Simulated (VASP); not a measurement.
All values below come from PBEsol GGA, VASP's PBE PAW potentials (set 64) (plane waves; VASP 6.6.1).

VASP input:

File KPOINTS:
```
Automatic mesh
0
Gamma
6 6 6
0 0 0
```

**INCAR**
```
GGA = PS   # PBEsol
SYSTEM = TlCl
SIGMA = 0.05   # width (eV)
LASPH = .TRUE.   # aspherical one-centre terms
LREAL = .FALSE.   # projection in real space or not
ENCUT = 480
ISMEAR = 0   # Gaussian
PREC = Accurate
EDIFF = 1E-7   # SCF stop (eV)
ISIF = 2
LWAVE = .FALSE.
ALGO = Normal   # blocked Davidson
LCHARG = .FALSE.
NELM = 100   # most electronic steps
LMAXMIX = 4   # l cut-off of mixed one-centre charges
```

**POSCAR**
```
TlCl
7.5353290
  0.4999999967   0.0000000000   0.0000000000
  0.0000000000   0.4999999967   0.0000000000
  0.0000000000   0.0000000000   0.4999999967
Tl Cl
1 1
direct
  0.0000000000   0.0000000000   0.0000000000
  0.5000000000   0.5000000000   0.5530832831
```

POTCAR, in this order: Tl_d Cl (PBE.64 set). Program: vasp_std.

Q: Estimate the energy per atom (σ→0), largest force.

A: 
* **energy per atom (σ→0)**: -3.231 eV/atom
* **largest force**: 0.075 eV/Å

**OSZICAR**
```
...
DAV:   7    -0.646417635005E+01    0.19006E-01   -0.10315E-01  1180   0.185E+00    0.126E+00
DAV:   8    -0.646236326177E+01    0.18131E-02   -0.14924E-02  1234   0.997E-01    0.190E-01
DAV:   9    -0.646212966631E+01    0.23360E-03   -0.12434E-03  1320   0.234E-01    0.748E-02
DAV:  10    -0.646221391948E+01   -0.84253E-04   -0.22644E-04  1144   0.953E-02    0.218E-02
DAV:  11    -0.646220993239E+01    0.39871E-05   -0.13405E-05  1330   0.287E-02    0.106E-02
DAV:  12    -0.646220987807E+01    0.54324E-07   -0.28781E-06  1186   0.132E-02    0.248E-03
DAV:  13    -0.646220991697E+01   -0.38901E-07   -0.28102E-07  1016   0.346E-03
   1 F= -.64622099E+01 E0= -.64622099E+01  d E =-.209940E-12
```

The compound is TlCl in the CsCl type structure. This cell was strained or had an atom moved on purpose.
